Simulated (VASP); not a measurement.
OSZICAR of a VASP run on MgF$_{2}$ (rutile):

OSZICAR:
```
       N       E                     dE             d eps       ncg     rms          rms(c)
DAV:   1     0.225214383602E+03    0.22521E+03   -0.18646E+04  1008   0.156E+03
DAV:   2    -0.297822583173E+02   -0.25500E+03   -0.24606E+03  1320   0.431E+02
DAV:   3    -0.422588844877E+02   -0.12477E+02   -0.12438E+02  1132   0.953E+01
DAV:   4    -0.423712595277E+02   -0.11238E+00   -0.11227E+00  1104   0.106E+01
DAV:   5    -0.423723047555E+02   -0.10452E-02   -0.10451E-02  1100   0.985E-01    0.818E+00
DAV:   6    -0.490581886762E+02   -0.66859E+01   -0.10182E+02   960   0.147E+02    0.680E+00
DAV:   7    -0.497360208199E+02   -0.67783E+00   -0.15588E+00  1072   0.118E+01    0.374E+00
DAV:   8    -0.501818257252E+02   -0.44580E+00   -0.65691E+00  1116   0.196E+01    0.410E+00
DAV:   9    -0.489972279991E+02    0.11846E+01   -0.33685E+00  1024   0.151E+01    0.159E+00
DAV:  10    -0.498487580439E+02   -0.85153E+00   -0.55740E-01   960   0.935E+00    0.205E+00
DAV:  11    -0.498146701782E+02    0.34088E-01   -0.21370E-01  1076   0.422E+00    0.522E-01
DAV:  12    -0.498178211717E+02   -0.31510E-02   -0.23380E-02   984   0.143E+00    0.114E-01
DAV:  13    -0.498177573322E+02    0.63839E-04   -0.18608E-03  1060   0.517E-01    0.132E-01
DAV:  14    -0.498191254284E+02   -0.13681E-02   -0.23596E-03  1056   0.458E-01    0.121E-02
DAV:  15    -0.498191536865E+02   -0.28258E-04   -0.59428E-05  1060   0.104E-01    0.654E-03
DAV:  16    -0.498192138947E+02   -0.60208E-04   -0.18402E-05  1000   0.613E-02    0.688E-03
DAV:  17    -0.498192176932E+02   -0.37985E-05   -0.58839E-06  1116   0.292E-02    0.161E-03
DAV:  18    -0.498192185160E+02   -0.82282E-06   -0.45414E-07  1008   0.877E-03    0.114E-03
DAV:  19    -0.498192186566E+02   -0.14057E-06   -0.21194E-07   712   0.490E-03    0.403E-04
DAV:  20    -0.498192186674E+02   -0.10807E-07   -0.65604E-08   560   0.294E-03
   1 F= -.49819219E+02 E0= -.49819219E+02  d E =-.498192E+02
       N       E                     dE             d eps       ncg     rms          rms(c)
DAV:   1    -0.498190649721E+02    0.15368E-03   -0.64723E-01   960   0.762E+00    0.252E-01
DAV:   2    -0.498204484685E+02   -0.13835E-02   -0.18423E-02  1100   0.128E+00    0.149E-01
DAV:   3    -0.498205547321E+02   -0.10626E-03   -0.70458E-04  1064   0.299E-01    0.624E-02
DAV:   4    -0.498204370785E+02    0.11765E-03   -0.26239E-04  1028   0.236E-01    0.419E-03
DAV:   5    -0.498205241933E+02   -0.87115E-04   -0.19894E-04   972   0.171E-01    0.100E-02
DAV:   6    -0.498206339501E+02   -0.10976E-03   -0.21496E-05  1032   0.515E-02    0.449E-03
DAV:   7    -0.498206400744E+02   -0.61243E-05   -0.23822E-06  1096   0.193E-02    0.185E-03
DAV:   8    -0.498206392438E+02    0.83057E-06   -0.12147E-06  1040   0.123E-02    0.925E-04
DAV:   9    -0.498206395778E+02   -0.33394E-06   -0.47862E-08   520   0.250E-03    0.678E-04
DAV:  10    -0.498206404351E+02   -0.85733E-06   -0.45680E-07   928   0.690E-03    0.311E-04
DAV:  11    -0.498206404324E+02    0.26998E-08   -0.19048E-09   492   0.470E-04
   2 F= -.49820640E+02 E0= -.49820640E+02  d E =-.142177E-02
       N       E                     dE             d eps       ncg     rms          rms(c)
DAV:   1    -0.498205722464E+02    0.68189E-04   -0.63296E-02   960   0.238E+00    0.786E-02
DAV:   2    -0.498207073560E+02   -0.13511E-03   -0.17991E-03  1100   0.400E-01    0.466E-02
DAV:   3    -0.498207173992E+02   -0.10043E-04   -0.68131E-05  1060   0.930E-02    0.196E-02
DAV:   4    -0.498207057944E+02    0.11605E-04   -0.25235E-05  1012   0.732E-02    0.136E-03
DAV:   5    -0.498207139057E+02   -0.81113E-05   -0.19400E-05   976   0.534E-02    0.314E-03
DAV:   6    -0.498207245508E+02   -0.10645E-04   -0.18002E-06  1024   0.149E-02    0.151E-03
DAV:   7    -0.498207251199E+02   -0.56916E-06   -0.12594E-07   536   0.454E-03    0.878E-04
DAV:   8    -0.498207253893E+02   -0.26937E-06   -0.34448E-07  1008   0.660E-03    0.321E-04
DAV:   9    -0.498207253917E+02   -0.24511E-08   -0.95834E-10   492   0.302E-04
   3 F= -.49820725E+02 E0= -.49820725E+02  d E =-.150672E-02
```

### Question
Which electronic solver shows in the log?

### Answer
It is blocked Davidson (ALGO = Normal, or the opening steps of other solvers). The INCAR had ALGO = Normal.

### Question
Can the final energy be trusted as converged?

### Answer
The run converged. It stopped with EDIFF = 1E-7, NELM = 100, NSW = 30 and EDIFFG = -0.01 after 3 ionic steps (TPSS meta-GGA, plane waves, VASP's PBE PAW potentials (set 64)).

The compound is MgF2 in the rutile structure. This cell is one point of a volume scan, at 0.94 of the reference volume. Symmetry was kept, so distortions that lower it aren't found.
